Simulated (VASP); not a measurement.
VASP runs on Sr$_{2}$Sb (space group I4/mmm) share one base input (PBEsol GGA, plane waves, VASP's PBE PAW potentials (set 64)) and change the settings named in each case.

### KPOINTS
```
Automatic mesh
0
Gamma
4 4 4
0 0 0
```

### INCAR
```
SYSTEM = Sr2Sb
PREC = Accurate
ENCUT = 300
EDIFF = 1E-6
NELM = 100
ALGO = Normal
LREAL = .FALSE.
LASPH = .TRUE.
ISMEAR = -1
SIGMA = 0.1
GGA = PS
LMAXMIX = 4
LWAVE = .FALSE.
LCHARG = .FALSE.
ISIF = 2
```

POSCAR:
```
Sr2Sb
1
   -2.5296300000     2.5296300000     8.9254760000
    2.5296300000    -2.5296300000     8.9254760000
    2.5296300000     2.5296300000    -8.9254760000
Sr Sb
4 2
Direct
  0.0000000000   0.5000000000   0.5000000000
  0.5000000000   0.0000000000   0.5000000000
  0.3219100000   0.3219100000   0.0000000000
  0.6780900000   0.6780900000   0.0000000000
  0.1346700000   0.1346700000   0.0000000000
  0.8653300000   0.8653300000   0.0000000000
```

POTCAR, in this order: Sr_sv Sb (PBE.64 set). Program: vasp_std.

```tsv
change	E(σ→0) (eV/atom)	pressure (GPa)	largest force (eV/Å)	−TS (eV)
base run	-3.6176	-1.38	0.069	-0.0672
GGA removed, POTCAR Sr_sv Sb (LDA.64 set)	-3.7682	-2.64	0.086	-0.0693
GGA_COMPAT = .FALSE., LNONCOLLINEAR = .TRUE., LSORBIT = .TRUE., MAGMOM = 0.0 0.0 0.0 0.0 0.0 0.0 0.0 0.0 0.0 0.0 0.0 0.0 0.0 0.0 0.0 0.0 0.0 0.0, program vasp_ncl	-3.6965	-1.38	0.070	-0.0675
KPOINTS 1×1×1 Γ-centred mesh	-3.0551	1.53	1.212	-0.0161
```
 Energies of different potentials or functionals have different zeros.  Unless said otherwise, spin-orbit coupling is left out, though it shifts the bands of the heavy elements here. At 300 eV the pressure can carry a Pulay error.

Left out are runs that ran out of time, are held back, or changed the cell or the kind of run, fixed moments of cells without a moment, rows past the twelfth, gaps on odd meshes, pressures of charged cells and columns that move by less than the noise.

The structure comes from a computed database's Sr2Sb entry; how it stands against other phases isn't given here. The cell was not relaxed at this level, forces remain on its atoms, its lattice was scaled by up to 2.5 %.
